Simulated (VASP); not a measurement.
# BeAu (Fm-3m) in VASP: further runs, part 2 of 2

VASP 6.6.1.

## (4) Single point, PBE

File INCAR:

```
PREC = Accurate ; ENCUT = 520
EDIFF = 1E-7 ; ISMEAR = 0
SIGMA = 0.1 ; LREAL = False
LASPH = True ; NELM = 100
ALGO = Normal ; ISIF = 2
LWAVE = False ; LCHARG = True
GGA = PE ; LELF = True
LVHAR = True ; NBANDS = 14
```

File KPOINTS:

```
Automatic mesh
0
Gamma
  20 20 20
```

File POSCAR:

```
BeAu
1.0
    0.0000000000      2.4275531071      2.4275531071
    2.4275531071      0.0000000000      2.4275531071
    2.4275531071      2.4275531071      0.0000000000
Be Au
1 1
Direct
    0.0000000000      0.0000000000      0.0000000000
    0.5000000000      0.5000000000      0.5000000000
```

Potentials or basis: VASP PAW PBE potentials, release 64 (Be, Au).

Run with:

```
> cat potpaw_PBE.64/Be/POTCAR potpaw_PBE.64/Au/POTCAR > POTCAR
> mpirun -np 1 vasp_std > vasp.out
```

OUTCAR:

```text
PREC = Accurate
   ENCUT = 520
   EDIFF = 1E-7
   ISMEAR = 0
   LREAL = False
   LASPH = True
   NELM = 100
   ISIF = 2
   GGA = PE

 ion  position               nearest neighbor table
   1  0.000  0.000  0.000-   2 2.43   2 2.43   2 2.43   2 2.43   2 2.43   2 2.43
   2  0.500  0.500  0.500-   1 2.43   1 2.43   1 2.43   1 2.43   1 2.43   1 2.43

  LATTYP: Found a face centered cubic cell.
 ALAT       =     4.8551062142

  Lattice vectors:

 A1 = (   0.0000000000,   2.4275531071,   2.4275531071)
 A2 = (   2.4275531071,   0.0000000000,   2.4275531071)
 A3 = (   2.4275531071,   2.4275531071,   0.0000000000)

Analysis of symmetry for initial positions (statically):
=====================================================================
 Subroutine PRICEL returns:
 Original cell was already a primitive cell.

 Routine SETGRP: Setting up the symmetry group for a
 face centered cubic supercell.

 Subroutine GETGRP returns: Found 48 space group operations
 (whereof 48 operations were pure point group operations)
 out of a pool of 48 trial point group operations.

The static configuration has the point symmetry O_h .

Analysis of symmetry for dynamics (positions and initial velocities):
=====================================================================
 Subroutine PRICEL returns:
 Original cell was already a primitive cell.

 Routine SETGRP: Setting up the symmetry group for a
 face centered cubic supercell.

 Subroutine GETGRP returns: Found 48 space group operations
 (whereof 48 operations were pure point group operations)
 out of a pool of 48 trial point group operations.

The dynamic configuration has the point symmetry O_h .

 Subroutine INISYM returns: Found 48 space group operations
 (whereof 48 operations are pure point group operations),
 and found     1 'primitive' translations

----------------------------------------------------------------------------------------

                                     Primitive cell

  volume of cell :      28.6112
[... 114 lines left out ...]
   GGA     = PE    functional components
   LHFCALC =     F    Hartree Fock is set to
   AEXX    =    0.0000 exact exchange contribution
   IVDW    =     0    specifies the selected vdW correction
   LEPSILON=     F    determine dielectric tensor
   LRPA    =     F    only Hartree local field effects (RPA)
 non-spin polarized calculation
 Gauss-broadening in eV      SIGMA  =   0.10
  energy-cutoff  :      520.00
  volume of cell :       28.61
 maximum number of plane-waves:       785
 NGX is ok and might be reduce to    28
   NGX = 13   NGY = 13   NGZ = 13

 number of electron      13.0000002 magnetization

 Free energy of the ion-electron system (eV)
  ---------------------------------------------------
  ext. energy  EPLUGINS =         0.00000000
  ---------------------------------------------------
  free energy    TOTEN  =        -6.79946515 eV

  energy without entropy =       -6.79682712  energy(sigma->0) =       -6.79814613

 E-fermi :   7.4943     XC(G=0): -11.3326

 val. band max:        7.4899074873   @ k =  -0.3000   0.1500   0.0500
 cond. band min:       7.5304773406   @ k =   0.5000   0.4500   0.0500
 fundamental gap:      0.0405698533
 Fermi energy:         7.4943030150

 k-point     1 :       0.0000    0.0000    0.0000
  band No.  band energies     occupation
      1      -2.2739      2.00000
      2       2.4334      2.00000
      3       2.4334      2.00000
      4       2.4334      2.00000
      5       2.7215      2.00000
      6       2.7215      2.00000
      7      12.3464      0.00000
      8      12.3464      0.00000
      9      12.3464      0.00000
     10      18.7774      0.00000
     11      22.2708      0.00000
     12      23.2611      0.00000
     13      23.2611      0.00000
     14      23.2611      0.00000
[... 377 lines left out ...]
      1      -0.1183      2.00000
      2       1.8509      2.00000
      3       1.8631      2.00000
      4       2.4583      2.00000
      5       3.2621      2.00000
      6       3.4397      2.00000
      7       7.2701      1.99848
      8      13.8588      0.00000
      9      15.2684      0.00000
     10      16.8148      0.00000
     11      17.5286      0.00000
     12      18.1929      0.00000
     13      21.8772      0.00000
     14      24.0137      0.00000

 [... further k-points ...]
[... 5 lines left out ...]
  --------------------------------------------------------------------------------------
  -------------------------------------------------------------------------------------
  Total       -0.0271399     -0.0271399     -0.0271399      0.0000000      0.0000000     -0.0000000
  in kB       -1.5197883     -1.5197883     -1.5197883      0.0000000      0.0000000     -0.0000000
  external PRESSURE =      -1.5197883 kB  Pullay stress =       0.0000000 kB

 VOLUME and BASIS-vectors are now :
 -----------------------------------------------------------------------------
  energy-cutoff  :      520.00
  volume of cell :       28.61
      direct lattice vectors                 reciprocal lattice vectors
     0.000000000  2.427553107  2.427553107    -0.205968717  0.205968717  0.205968717
     2.427553107  0.000000000  2.427553107     0.205968717 -0.205968717  0.205968717
     2.427553107  2.427553107  0.000000000     0.205968717  0.205968717 -0.205968717

 POSITION                                       TOTAL-FORCE (eV/Angst)
 -----------------------------------------------------------------------------------
      0.00000      0.00000      0.00000        -0.000000     -0.000000     -0.000000
      2.42755      2.42755      2.42755         0.000000      0.000000      0.000000
 -----------------------------------------------------------------------------------
    total drift:                                0.000000      0.000000      0.000000

  FREE ENERGIE OF THE ION-ELECTRON SYSTEM (eV)
  ---------------------------------------------------
  free  energy   TOTEN  =        -6.7994651503 eV

  energy  without entropy=       -6.7968271153  energy(sigma->0) =       -6.79814613
```

stdout:

```text
POSCAR found type information on POSCAR BeAu
 POSCAR found :  2 types and       2 ions
 scaLAPACK will be used
 LDA part: xc-table for (Slater+PW92), standard interpolation
 POSCAR, INCAR and KPOINTS ok, starting setup
 FFT: planning ... GRIDC
 FFT: planning ... GRID_SOFT
 FFT: planning ... GRID
 WAVECAR not read
 entering main loop
```

It took 3.1 min on 1 thread of AMD EPYC 7R43 (Zen 3), shared host; peak memory 0.21 GiB.

Results:

```
Free energy            : -6.7995 eV
Pressure               : -0.2 GPa
Band gap on the k mesh : zero (an odd number of electrons rules out a gap without spin polarisation)
```

Caveat: spin-orbit coupling is left out, which moves the levels of the heavy elements.
